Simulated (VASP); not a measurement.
Output of a VASP run:

OSZICAR:
```
...
DAV:  16    -0.701315750246E+02    0.81674E-01   -0.18610E+00  7209   0.759E+00    0.445E+00
DAV:  17    -0.701856114750E+02   -0.54036E-01   -0.19083E-01  6788   0.300E+00    0.257E+00
DAV:  18    -0.701641857223E+02    0.21426E-01   -0.33392E-02  7410   0.108E+00    0.332E+00
DAV:  19    -0.701477858706E+02    0.16400E-01   -0.13779E-02  7730   0.572E-01    0.361E+00
DAV:  20    -0.701695420042E+02   -0.21756E-01   -0.87049E-02  7106   0.185E+00    0.216E+00
DAV:  21    -0.702329532392E+02   -0.63411E-01   -0.15379E-01  7468   0.208E+00    0.114E+00
DAV:  22    -0.702483396167E+02   -0.15386E-01   -0.29820E-02  7340   0.828E-01    0.743E-01
DAV:  23    -0.702431521037E+02    0.51875E-02   -0.39402E-03  6942   0.432E-01    0.678E-01
DAV:  24    -0.702457827736E+02   -0.26307E-02   -0.17025E-03  8208   0.250E-01    0.512E-01
DAV:  25    -0.702491248965E+02   -0.33421E-02   -0.28401E-03  7321   0.295E-01    0.329E-01
DAV:  26    -0.702512144674E+02   -0.20896E-02   -0.30065E-03  7475   0.306E-01    0.179E-01
DAV:  27    -0.702514482763E+02   -0.23381E-03   -0.25509E-04  7240   0.102E-01    0.178E-01
DAV:  28    -0.702519645612E+02   -0.51628E-03   -0.10608E-03  7246   0.181E-01    0.919E-02
DAV:  29    -0.702521034285E+02   -0.13887E-03   -0.71969E-04  7736   0.144E-01    0.404E-02
DAV:  30    -0.702521151662E+02   -0.11738E-04   -0.14331E-04  7976   0.642E-02    0.286E-02
DAV:  31    -0.702521167382E+02   -0.15720E-05   -0.24479E-05  7244   0.289E-02    0.263E-02
DAV:  32    -0.702521056853E+02    0.11053E-04   -0.18342E-05  6744   0.231E-02    0.259E-02
DAV:  33    -0.702521109368E+02   -0.52514E-05   -0.27939E-06  5080   0.113E-02    0.246E-02
DAV:  34    -0.702521258099E+02   -0.14873E-04   -0.24559E-05  6839   0.288E-02    0.141E-02
DAV:  35    -0.702521305443E+02   -0.47344E-05   -0.10202E-05  6957   0.175E-02    0.104E-02
DAV:  36    -0.702521320794E+02   -0.15351E-05   -0.63706E-06  6531   0.138E-02    0.415E-03
DAV:  37    -0.702521322460E+02   -0.16656E-06   -0.62592E-07  3028   0.473E-03
   1 F= -.70252132E+02 E0= -.70251495E+02  d E =-.702521E+02  mag=     0.0009
       N       E                     dE             d eps       ncg     rms          rms(c)
DAV:   1    -0.702589593769E+02   -0.68273E-02   -0.20535E-01  6437   0.586E+00    0.858E-01
DAV:   2    -0.702566038556E+02    0.23555E-02   -0.10026E-01  6865   0.239E+00    0.481E-01
DAV:   3    -0.702523455132E+02    0.42583E-02   -0.24125E-02  6847   0.118E+00    0.195E-01
DAV:   4    -0.702520825935E+02    0.26292E-03   -0.11019E-03  5811   0.228E-01    0.677E-02
DAV:   5    -0.702520398858E+02    0.42708E-04   -0.17622E-04  7406   0.977E-02    0.165E-02
DAV:   6    -0.702520377114E+02    0.21744E-05   -0.18985E-05  7298   0.326E-02    0.630E-03
DAV:   7    -0.702520376875E+02    0.23856E-07   -0.10229E-06  4210   0.932E-03
   2 F= -.70252038E+02 E0= -.70251490E+02  d E =0.945584E-04  mag=     0.0003
       N       E                     dE             d eps       ncg     rms          rms(c)
DAV:   1    -0.702544314107E+02   -0.23937E-02   -0.62711E-02  6466   0.324E+00    0.476E-01
DAV:   2    -0.702537016578E+02    0.72975E-03   -0.30137E-02  6854   0.132E+00    0.265E-01
DAV:   3    -0.702524147917E+02    0.12869E-02   -0.73408E-03  6817   0.653E-01    0.108E-01
DAV:   4    -0.702523314318E+02    0.83360E-04   -0.33734E-04  5795   0.127E-01    0.358E-02
DAV:   5    -0.702523201416E+02    0.11290E-04   -0.51228E-05  7329   0.526E-02    0.932E-03
DAV:   6    -0.702523197344E+02    0.40721E-06   -0.58342E-06  6585   0.186E-02
   3 F= -.70252320E+02 E0= -.70251721E+02  d E =-.187488E-03  mag=     0.0001
```

OUTCAR:
```
------------------------ aborting loop because EDIFF is reached ----------------------------------------
  FORCE on cell =-STRESS in cart. coord.  units (eV):
  Direction    XX          YY          ZZ          XY          YZ          ZX
  --------------------------------------------------------------------------------------
  Total       -0.1086026     -0.1086026      0.0297189     -0.0000000      0.0000000      0.0000000
  in kB       -2.0182470     -2.0182475      0.5522898     -0.0000000      0.0000000      0.0000000
  external PRESSURE =      -1.1614015 kB  Pullay stress =       0.0000000 kB
  volume of cell :       86.21
      direct lattice vectors                 reciprocal lattice vectors
     1.406145639 -2.435516017  0.000000000     0.355581944 -0.205295304 -0.000000000
     1.406145639  2.435516017  0.000000000     0.355581944  0.205295304 -0.000000000
     0.000000000  0.000000000 12.587083876     0.000000000  0.000000000  0.079446519
 POSITION                                       TOTAL-FORCE (eV/Angst)
 -----------------------------------------------------------------------------------
      1.40615      0.81184      9.44031         0.000000     -0.000000      0.000000
      1.40615     -0.81184      3.14677         0.000000     -0.000000      0.000000
      1.40615      0.81184      1.06579        -0.000000      0.000000      0.000001
      1.40615     -0.81184      7.35933         0.000000     -0.000000      0.000001
      1.40615     -0.81184     11.52129         0.000000     -0.000000     -0.000001
      1.40615      0.81184      5.22775        -0.000000      0.000000     -0.000001
      0.00000     -0.00000      0.00000         0.000000     -0.000000      0.000000
      0.00000      0.00000      6.29354         0.000000     -0.000000      0.000000
 -----------------------------------------------------------------------------------
    total drift:                                0.000000      0.000927     -0.000049
  FREE ENERGIE OF THE ION-ELECTRON SYSTEM (eV)
  ---------------------------------------------------
  free  energy   TOTEN  =       -70.2523197344 eV

  energy  without entropy=      -70.2505241505  energy(sigma->0) =      -70.25172121

 total charge

# of ion       s       p       d       tot
------------------------------------------
    1        0.414   0.408   0.000   0.822
    2        0.414   0.408   0.000   0.822
    3        0.346   6.438   4.416  11.200
    4        0.346   6.438   4.416  11.200
    5        0.346   6.438   4.416  11.200
    6        0.346   6.438   4.416  11.200
    7        0.904   1.582   0.000   2.486
    8        0.904   1.582   0.000   2.486
--------------------------------------------------
tot          4.020  29.732  17.663  51.415

 magnetization (x)

# of ion       s       p       d       tot
------------------------------------------
    1       -0.000  -0.000   0.000  -0.000
    2       -0.000  -0.000   0.000  -0.000
    3        0.000   0.000   0.000   0.000
    4        0.000   0.000   0.000   0.000
    5        0.000   0.000   0.000   0.000
    6        0.000   0.000   0.000   0.000
    7       -0.000  -0.000   0.000  -0.000
    8       -0.000  -0.000   0.000  -0.000
--------------------------------------------------
tot         -0.000  -0.000   0.000   0.000

 reached required accuracy - stopping structural energy minimisation
```
(Selected blocks of OUTCAR.)

**POSCAR**
```
AlCr2C
1
    1.4058391095    -2.4349850926    -0.0000000000
    1.4058391095     2.4349850926    -0.0000000000
    0.0000000000    -0.0000000000    12.5768174962
Al Cr C
2 4 2
Direct
  0.3333330000   0.6666670000   0.7500000000
  0.6666670000   0.3333330000   0.2500000000
  0.3333330000   0.6666670000   0.0846181335
  0.6666670000   0.3333330000   0.5846181335
  0.6666670000   0.3333330000   0.9153818665
  0.3333330000   0.6666670000   0.4153818665
  1.0000000000   1.0000000000   0.0000000000
  1.0000000000   1.0000000000   0.5000000000
```

Question: Reconstruct the remaining input files.

Answer: This is not unique; one that fits is the input of the run itself, PBEsol GGA, plane waves, VASP's PBE PAW potentials (set 64).

### KPOINTS
```
kpoints
0
Gamma
  11 11 3
0 0 0
```

INCAR:
```
ALGO=Normal
EDIFF=1E-6
EDIFFG=-0.02
ENCUT=520
GGA=PS
IBRION=2
ISIF=3
ISMEAR=1
ISPIN=2
LASPH=.True.
LCHARG=.False.
LMAXMIX=4
LORBIT=10
LREAL=.False.
LWAVE=.False.
MAGMOM=...
NELM=100
NSW=60
PREC=Accurate
SIGMA=0.1
SYSTEM=AlCr2C
```

POTCAR, in this order: Al Cr_pv C (PBE.64 set). Program: vasp_std.

The run started spin-polarised and ended non-magnetic, with all site moments at zero; other spin orders were not tried in this run.

The compound is AlCr2C in the sg194 structure. This run relaxes it. Symmetry was kept, so distortions that lower it aren't found. The start is the result of an earlier pass.
